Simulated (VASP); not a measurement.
Level of theory: PBEsol GGA, VASP's PBE PAW potentials (set 64) (plane waves; VASP).

VASP ran on this input.

### POSCAR
```
AgNO3
6.3343170
  0.4022139786   0.2322183504   0.8856063006
 -0.4022139786   0.2322183504   0.8856063006
  0.0000000000  -0.4644367007   0.8856063006
Ag N O
2 2 6
direct
  0.9773726000   0.9773726000   0.9773726000
  0.4773726000   0.4773726000   0.4773726000
  0.2273726000   0.2273726000   0.2273726000
  0.7273726000   0.7273726000   0.7273726000
  0.7273726000   0.9752614581   0.4794837418
  0.4794837418   0.7273726000   0.9752614581
  0.9752614581   0.4794837418   0.7273726000
  0.9794837418   0.4752614581   0.2273726000
  0.4752614581   0.2273726000   0.9794837418
  0.2273726000   0.9794837418   0.4752614581
```

INCAR:
```
SYSTEM = AgNO3
PREC = Accurate
ENCUT = 520
EDIFF = 1E-7
NELM = 100
ALGO = Normal
LREAL = .FALSE.
LASPH = .TRUE.
ISMEAR = 0
SIGMA = 0.01
GGA = PS
LMAXMIX = 4
LWAVE = .FALSE.
LCHARG = .FALSE.
LCALCPOL = .TRUE.
DIPOL = 0.123 0.137 0.151
ISIF = 2
```

KPOINTS:
```
K-points
0
gamma
  6 6 6
```

POTCAR, in this order: Ag N O (PBE.64 set). Program: vasp_std.

Output

**OUTCAR**
```
 ion  position               nearest neighbor table
   1  0.977  0.977  0.977-   6 2.40   9 2.40   7 2.40   8 2.40   5 2.40  10 2.40
   2  0.477  0.477  0.477-  10 2.40   5 2.40   8 2.40   7 2.40   9 2.40   6 2.40
   3  0.227  0.227  0.227-   8 1.26   9 1.26  10 1.26
   4  0.727  0.727  0.727-   7 1.26   6 1.26   5 1.26
   5  0.727  0.975  0.479-   4 1.26   2 2.40   1 2.40
   6  0.479  0.727  0.975-   4 1.26   1 2.40   2 2.40
   7  0.975  0.479  0.727-   4 1.26   1 2.40   2 2.40
   8  0.979  0.475  0.227-   3 1.26   2 2.40   1 2.40
   9  0.475  0.227  0.979-   3 1.26   1 2.40   2 2.40
  10  0.227  0.979  0.475-   3 1.26   2 2.40   1 2.40
  LATTYP: Found a trigonal (rhomboedric) cell.
 ALAT       =     6.3343168941
 COS(alpha) =     0.6764478171
 Subroutine PRICEL returns:
 Original cell was already a primitive cell.
 Subroutine GETGRP returns: Found 12 space group operations
The static configuration has the point symmetry C_3 .
 The point group associated with its full space group is D_3d.
The dynamic configuration has the point symmetry C_3 .
 Subroutine INISYM returns: Found 12 space group operations
 Subroutine IBZKPT returns following result:
 Found     32 irreducible k-points:

 Following reciprocal coordinates:
            Coordinates               Weight
  0.000000  0.000000  0.000000      1.000000
  0.166667  0.000000 -0.000000      6.000000
  0.333333 -0.000000  0.000000      6.000000
  0.500000 -0.000000 -0.000000      3.000000
  0.166667  0.166667 -0.000000      6.000000
  0.333333  0.166667 -0.000000     12.000000
  0.500000  0.166667 -0.000000     12.000000
 -0.333333  0.166667 -0.000000     12.000000
 -0.166667  0.166667  0.000000      6.000000
  0.333333  0.333333  0.000000      6.000000
  0.500000  0.333333 -0.000000     12.000000
 -0.333333  0.333333  0.000000      6.000000
  0.500000  0.500000 -0.000000      3.000000
  0.166667  0.166667  0.166667      2.000000
...
```

File OSZICAR:
```
       N       E                     dE             d eps       ncg     rms          rms(c)
DAV:   1     0.533570990181E+03    0.53357E+03   -0.37153E+04  2560   0.164E+03
DAV:   2    -0.233587590954E+02   -0.55693E+03   -0.54295E+03  2992   0.388E+02
DAV:   3    -0.619827738587E+02   -0.38624E+02   -0.38230E+02  3016   0.111E+02
DAV:   4    -0.626041172890E+02   -0.62134E+00   -0.61967E+00  3176   0.144E+01
DAV:   5    -0.626205012680E+02   -0.16384E-01   -0.16380E-01  3104   0.216E+00    0.176E+01
DAV:   6    -0.581168101833E+02    0.45037E+01   -0.20508E+01  3144   0.274E+01    0.896E+00
DAV:   7    -0.580243852840E+02    0.92425E-01   -0.19978E+00  2864   0.881E+00    0.588E+00
DAV:   8    -0.579766094586E+02    0.47776E-01   -0.47537E-01  3168   0.419E+00    0.120E+00
DAV:   9    -0.579601811976E+02    0.16428E-01   -0.82778E-02  3176   0.213E+00    0.381E-01
DAV:  10    -0.579616438235E+02   -0.14626E-02   -0.10906E-02  3064   0.657E-01    0.104E-01
DAV:  11    -0.579616997211E+02   -0.55898E-04   -0.53077E-04  3088   0.140E-01    0.366E-02
DAV:  12    -0.579617426515E+02   -0.42930E-04   -0.75889E-05  3072   0.538E-02    0.129E-02
DAV:  13    -0.579617562395E+02   -0.13588E-04   -0.11686E-05  3072   0.207E-02    0.375E-03
DAV:  14    -0.579617571089E+02   -0.86947E-06   -0.12048E-06  3064   0.617E-03    0.179E-03
DAV:  15    -0.579617572723E+02   -0.16336E-06   -0.30508E-07  2568   0.304E-03    0.279E-04
DAV:  16    -0.579617572805E+02   -0.81864E-08   -0.30840E-08  2032   0.989E-04
   1 F= -.57961757E+02 E0= -.57961757E+02  d E =-.753476E-45
```

File OUTCAR:
```
------------------------ aborting loop because EDIFF is reached ----------------------------------------
  FORCE on cell =-STRESS in cart. coord.  units (eV):
  Direction    XX          YY          ZZ          XY          YZ          ZX
  --------------------------------------------------------------------------------------
  Total        1.3746859      1.3746859      0.2150255      0.0000000      0.0000000     -0.0000000
  in kB       17.4609967     17.4609969      2.7312121      0.0000000      0.0000000     -0.0000000
  external PRESSURE =      12.5510686 kB  Pullay stress =       0.0000000 kB
  volume of cell :      126.14
      direct lattice vectors                 reciprocal lattice vectors
     2.547750843  1.470944644  5.609711045     0.196251530  0.113305873  0.059420767
    -2.547750843  1.470944644  5.609711045    -0.196251530  0.113305873  0.059420767
     0.000000000 -2.941889289  5.609711045     0.000000000 -0.226611745  0.059420767
 POSITION                                       TOTAL-FORCE (eV/Angst)
 -----------------------------------------------------------------------------------
      0.00000      0.00000     16.44833        -0.000000     -0.000000     -0.000000
      0.00000      0.00000      8.03377        -0.000000     -0.000000     -0.000000
      0.00000      0.00000      3.82648        -0.000000     -0.000000     -0.000000
      0.00000      0.00000     12.24105        -0.000000     -0.000000     -0.000000
     -0.63156      1.09389     12.24105        -0.160082      0.277270     -0.000000
     -0.63156     -1.09389     12.24105        -0.160082     -0.277270     -0.000000
      1.26312     -0.00000     12.24105         0.320164     -0.000000      0.000000
      1.28463      1.47094      9.43619        -0.320164     -0.000000      0.000000
      0.63156     -1.84800      9.43619         0.160082      0.277270     -0.000000
     -1.91619      0.37705      9.43619         0.160082     -0.277270     -0.000000
 -----------------------------------------------------------------------------------
    total drift:                                0.000000      0.000000      0.000010
  FREE ENERGIE OF THE ION-ELECTRON SYSTEM (eV)
  ---------------------------------------------------
  free  energy   TOTEN  =       -57.9617572805 eV

  energy  without entropy=      -57.9617572805  energy(sigma->0) =      -57.96175728

            Ionic dipole moment: p[ion]=(     2.42546     4.20102    10.86046 ) |e| Angst

 Total electronic dipole moment: p[elc]=(     0.00000     0.00000     9.06523 ) |e| Angst
```
(Selected blocks of OUTCAR.)

The structure comes from a computed database's AgNO3 entry (R3c); how it stands against other phases isn't given here. It was relaxed first. The atoms were then moved to the centrosymmetric arrangement (R-3c), the non-polar end of a polarization path, and held there. The cell that was run is therefore not relaxed, and forces and stress remain.
